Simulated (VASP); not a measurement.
# LaPt2 (P6/mmm) in VASP: notebook

The runs below take LaPt2 through relaxation of cell and atoms, with LDA.

All numbers are computed with VASP 6.6.1; they aren't measurements. Logs are shortened: lines on timing, memory, paths and dates and some standing lists are left out, and cuts for length are marked.

**1. The structure**

The structure is hexagonal, space group P6/mmm (No. 191). Conventional cell: a = 3.868 Å, b = 3.868 Å, c = 4.169 Å, α = 90.00°, β = 90.00°, γ = 120.00°. Around La (site symmetry 6/mmm) lie 12 Pt at 3.06 Å. Pt (site symmetry -6m2) has 3 Pt at 2.23 Å as nearest neighbours.

The cell was built by a generator and needn't be a form met in nature.

**2. Relaxation of cell and atoms, LDA**

Input file INCAR:

```
SYSTEM = LaPt2
ALGO = Normal
EDIFF = 1E-6
EDIFFG = -0.01
ENCUT = 600
GGA = CA
IBRION = 2
ISIF = 3
ISMEAR = 1
LASPH = .TRUE.
LCHARG = .FALSE.
LREAL = .FALSE.
LWAVE = .FALSE.
NELM = 80
NSW = 90
PREC = Accurate
SIGMA = 0.1
```

Input file KPOINTS:

```
k-points
0
G
  12 12 9
  0 0 0
```

Input file POSCAR:

```
LaPt2
1.0
    3.8683987600      0.0000000000      0.0000000000
   -1.9341993800      3.3501316000      0.0000000000
    0.0000000000      0.0000000000      4.1690619300
La Pt
1 2
Direct
    0.0000000000      0.0000000000      0.0000000000
    0.3333333300      0.6666666700      0.5000000000
    0.6666666700      0.3333333300      0.5000000000
```

Potentials or basis: VASP PAW LDA potentials, release 64 (La, Pt).

Command:

```
$ cat potpaw_LDA.64/La/POTCAR potpaw_LDA.64/Pt/POTCAR > POTCAR
$ mpirun -np 1 vasp_std > vasp.out
```

OUTCAR:

```text
SYSTEM = LaPt2
   EDIFF = 1E-6
   EDIFFG = -0.01
   ENCUT = 600
   GGA = CA
   IBRION = 2
   ISIF = 3
   ISMEAR = 1
   LASPH = .TRUE.
   LREAL = .FALSE.
   NELM = 80
   NSW = 90
   PREC = Accurate

 ion  position               nearest neighbor table
   1  0.000  0.000  0.000-   2 3.06   3 3.06   2 3.06   3 3.06   3 3.06   3 3.06   2 3.06   2 3.06
                             3 3.06   3 3.06   2 3.06   2 3.06
   2  0.333  0.667  0.500-   3 2.23   3 2.23   3 2.23   1 3.06   1 3.06   1 3.06   1 3.06   1 3.06
                             1 3.06
   3  0.667  0.333  0.500-   2 2.23   2 2.23   2 2.23   1 3.06   1 3.06   1 3.06   1 3.06   1 3.06
                             1 3.06

  LATTYP: Found a hexagonal cell.
 ALAT       =     3.8683987600
 C/A-ratio  =     1.0777229000

  Lattice vectors:

 A1 = (   3.8683987600,   0.0000000000,   0.0000000000)
 A2 = (  -1.9341993800,   3.3501316000,   0.0000000000)
 A3 = (   0.0000000000,   0.0000000000,   4.1690619300)

Analysis of symmetry for initial positions (statically):
=====================================================================
 Subroutine PRICEL returns:
 Original cell was already a primitive cell.

 Routine SETGRP: Setting up the symmetry group for a
 hexagonal supercell.

 Subroutine GETGRP returns: Found 24 space group operations
 (whereof 24 operations were pure point group operations)
 out of a pool of 24 trial point group operations.

The static configuration has the point symmetry D_6h.

Analysis of symmetry for dynamics (positions and initial velocities):
=====================================================================
 Subroutine PRICEL returns:
 Original cell was already a primitive cell.

 Routine SETGRP: Setting up the symmetry group for a
 hexagonal supercell.

 Subroutine GETGRP returns: Found 24 space group operations
 (whereof 24 operations were pure point group operations)
 out of a pool of 24 trial point group operations.

The dynamic configuration has the point symmetry D_6h.

 Subroutine INISYM returns: Found 24 space group operations
 (whereof 24 operations are pure point group operations),
 and found     1 'primitive' translations

----------------------------------------------------------------------------------------

                                     Primitive cell

  volume of cell :      54.0296

  direct lattice vectors                    reciprocal lattice vectors
     3.868398760  0.000000000  0.000000000     0.258504891  0.149247868  0.000000000
    -1.934199380  3.350131600  0.000000000     0.000000000  0.298495737  0.000000000
     0.000000000  0.000000000  4.169061930     0.000000000  0.000000000  0.239862112
[... 76 lines left out ...]
 SYSTEM =  LaPt2
   PREC   = accura    normal or accurate (medium, high low for compatibility)
   ISTART =      0    job   : 0-new  1-cont  2-samecut
   ICHARG =      2    charge: 1-file 2-atom 10-const
   ISPIN  =      1    spin polarized calculation?
   LNONCOLLINEAR =      F non collinear calculations
   LSORBIT =      F    spin-orbit coupling
   LASPH  =      T    aspherical Exc in radial PAW
   ENCUT  =  600.0 eV  44.10 Ry    6.64 a.u.   7.73  7.73  8.33*2*pi/ulx,y,z
   NELM   =     80;   NELMIN=  2; NELMDL= -5     # of ELM steps
   EDIFF  = 0.1E-05   stopping-criterion for ELM
   LREAL  =      F    real-space projection
   EDIFFG = -.1E-01   stopping-criterion for IOM
   NSW    =     90    number of steps for IOM
   IBRION =      2    ionic relax: 0-MD 1-quasi-New 2-CG
   NFREE  =      1    steps in history (QN), initial steepest desc. (CG)
   ISIF   =      3    stress and relaxation
   ISYM   =      2    0-nonsym 1-usesym 2-fastsym
   POTIM  = 0.5000    time-step for ionic-motion
   TEBEG  =    0.0;   TEEND  =   0.0 temperature during run
   PSTRESS=    0.0 pullay stress
   NELECT =      31.0000    total number of electrons
   NUPDOWN=      -1.0000    fix difference up-down
   EMIN   =  10.00;   EMAX   =-10.00  energy-range for DOS
   EFERMI =   0.00;   METHOD = LEGACY
   ISMEAR =     1;   SIGMA  =   0.10  broadening in eV -4-tet -1-fermi 0-gaus
   EFERMI_NEDOS =   21; number of points for ismear=-14 and -15
   IALGO  =     38    algorithm
   IMIX   =      4    mixing-type and parameters
     AMIX     =   0.40;   BMIX     =  1.00
     AMIX_MAG =   1.60;   BMIX_MAG =  1.00
  volume/ion in A,a.u.               =      18.01       121.54
  Fermi-wavevector in a.u.,A,eV,Ry     =   1.360353  2.570694 25.178397  1.850560
  Thomas-Fermi vector in A             =   2.487022
   LORBIT       =      0    0 simple, 1 ext, 2 COOP (PROOUT), +10 PAW based schemes
   GGA     = CA    functional components
   LHFCALC =     F    Hartree Fock is set to
   AEXX    =    0.0000 exact exchange contribution
   IVDW    =     0    specifies the selected vdW correction
   LEPSILON=     F    determine dielectric tensor
   LRPA    =     F    only Hartree local field effects (RPA)
 conjugate gradient relaxation of ions
 non-spin polarized calculation
 Methfessel and Paxton  Order N= 1 SIGMA  =   0.10
  energy-cutoff  :      600.00
  volume of cell :       54.03
 maximum number of plane-waves:      1835
 NGX is ok and might be reduce to    32
   NGX = 15   NGY = 15   NGZ = 17

--------------------------------------- Ionic step        1  -------------------------------------------

 number of electron      31.0000000 magnetization

 Free energy of the ion-electron system (eV)
  ---------------------------------------------------
  ext. energy  EPLUGINS =         0.00000000
  ---------------------------------------------------
  free energy    TOTEN  =       -20.50876157 eV

  energy without entropy =      -20.50801606  energy(sigma->0) =      -20.50851307

 E-fermi :  12.7511     XC(G=0): -12.6466

 val. band max:       12.7397190118   @ k =   0.5000   0.0000   0.3333
 cond. band min:      12.7733899193   @ k =   0.5000   0.0000   0.4444
 fundamental gap:      0.0336709076
 Fermi energy:        12.7511464854
[... 1169 lines left out ...]
  FREE ENERGIE OF THE ION-ELECTRON SYSTEM (eV)
  ---------------------------------------------------
  free  energy   TOTEN  =       -22.9536823186 eV

  energy  without entropy=      -22.9511427685  energy(sigma->0) =      -22.95283580

[... ionic steps 4 to 9 ...]

--------------------------------------- Ionic step       10  -------------------------------------------

 number of electron      30.9999997 magnetization

------------------------ aborting loop because EDIFF is reached ----------------------------------------
[... 69 lines left out ...]
--------------------------------------- Ionic step       12  -------------------------------------------

 number of electron      30.9999997 magnetization

 Free energy of the ion-electron system (eV)
  ---------------------------------------------------
  ext. energy  EPLUGINS =         0.00000000
  ---------------------------------------------------
  free energy    TOTEN  =       -23.28264713 eV

  energy without entropy =      -23.27900792  energy(sigma->0) =      -23.28143406

 E-fermi :   9.5683     XC(G=0): -11.7010

 val. band max:        9.5678734002   @ k =   0.3333   0.3333   0.2222
 cond. band min:       9.5690581603   @ k =   0.3333   0.2500   0.0000
 fundamental gap:      0.0011847601
 Fermi energy:         9.5683497673
[... 558 lines left out ...]
  FREE ENERGIE OF THE ION-ELECTRON SYSTEM (eV)
  ---------------------------------------------------
  free  energy   TOTEN  =       -23.2826471298 eV

  energy  without entropy=      -23.2790079186  energy(sigma->0) =      -23.28143406

 reached required accuracy - stopping structural energy minimisation
```

OSZICAR:

```text
N       E                     dE             d eps       ncg     rms          rms(c)
DAV:   1     0.251073711389E+03    0.25107E+03   -0.14281E+04  3898   0.280E+03
DAV:   2     0.332869948138E+02   -0.21779E+03   -0.20366E+03  4416   0.354E+02
DAV:   3    -0.182762971275E+02   -0.51563E+02   -0.48886E+02  5713   0.160E+02
[... 178 lines left out ...]
DAV:   6    -0.232826818458E+02   -0.26229E-04   -0.73733E-04  6122   0.307E-01    0.653E-02
DAV:   7    -0.232826468107E+02    0.35035E-04   -0.35351E-04  5936   0.175E-01    0.170E-02
DAV:   8    -0.232826485883E+02   -0.17776E-05   -0.40437E-05  6018   0.560E-02    0.991E-03
DAV:   9    -0.232826471085E+02    0.14799E-05   -0.69834E-06  4721   0.259E-02    0.185E-03
DAV:  10    -0.232826471298E+02   -0.21358E-07   -0.44975E-07  2366   0.784E-03
  12 F= -.23282647E+02 E0= -.23281434E+02  d E =-.708380E-02
```

CONTCAR:

```text
LaPt2
   1.00000000000000
     4.4219771245033899    0.0000000000000000    0.0000000000000000
    -2.2109885622516949    3.8295445274751407   -0.0000000000000000
     0.0000000000000000   -0.0000000000000000    3.8560162811664003
  La              Pt
     1     2
Direct
     0.0000000000000000    0.0000000000000000    0.0000000000000000
     0.3333333300000021    0.6666666699999979    0.5000000000000000
     0.6666666699999979    0.3333333300000021    0.5000000000000000

  0.00000000E+00  0.00000000E+00  0.00000000E+00
  0.00000000E+00  0.00000000E+00  0.00000000E+00
  0.00000000E+00  0.00000000E+00  0.00000000E+00
```

It took 11 min on 1 thread of Intel Xeon 6975P-C (Granite Rapids), shared host; peak memory 0.3 GiB.

What came out:

| Property | Result |
| --- | --- |
| Free energy | -23.2826 eV |
| Relaxed volume | 21.77 Å³/atom |
| Relaxed cell | a = 4.422 Å, b = 4.422 Å, c = 3.856 Å, α = 90.00°, β = 90.00°, γ = 120.00° |
| Space group after relaxing (to 0.05 Å) | P6/mmm (No. 191) |
| Energy gained by relaxing | 924.6 meV/atom |
| Ionic steps | 12 |
| Pressure after relaxing | 0.0 GPa |
| Band gap on the k mesh | none (metal or under the smearing width) |

Step by step:
```csv
step,energy change (eV),largest force (eV/Å),pressure (GPa),volume (Å³)
1,0.0000,0.0000,62.17,54.03
2,4.3030,0.0000,-18.70,126.67
3,-2.4449,0.0000,-10.03,73.79
4,-2.5814,0.0000,-5.43,70.64
5,-2.6089,0.0000,-1.52,68.54
6,-2.6085,0.0000,-2.14,68.85
7,-2.7228,0.0000,-0.67,67.08
8,-2.7587,0.0000,0.58,65.90
9,-2.7564,0.0000,3.36,63.41
10,-2.7668,0.0000,2.16,64.51
11,-2.7502,0.0000,-3.62,66.73
12,-2.7739,0.0000,-0.02,65.30
```

Final structure:
```
La Pt
1.0
     4.42198    0.00000    0.00000
    -2.21099    3.82954    0.00000
     0.00000    0.00000    3.85602
La Pt
1 2
Cartesian
  0.0000 0.0000 0.0000
  0.0000 2.5530 1.9280
  2.2110 1.2765 1.9280
```

Caveat: the volume moved by over 15 % at a fixed basis, so the end points are rough.

(Continued in part 2 of 2.)
